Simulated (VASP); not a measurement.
```
Nb
1.0
   -1.64030     1.65270     1.64030
    1.66509    -1.65270     1.66509
    1.64030     1.65270    -1.64030
Nb
1
Direct
  0.00000   0.00000   0.00000
```

Computed with PBE GGA, VASP's PBE PAW potentials (set 64) (plane waves; VASP). Numerical set-up: 480 eV cut-off, 14×14×14 Γ-centred mesh, first-order Methfessel-Paxton smearing of 0.10 eV, potentials Nb_sv.

Task: Predict the energy per atom (σ→0), band gap (on the k-mesh) with the smallest direct gap where there is one.

Result: 
| Item | Result |
|---|---|
| band gap (on the k-mesh) | none (metal, semimetal or under 0.01 eV) |
| energy per atom (σ→0) | -10.211 eV/atom |

The compound is Nb in the bcc structure. This cell was strained or had an atom moved on purpose.
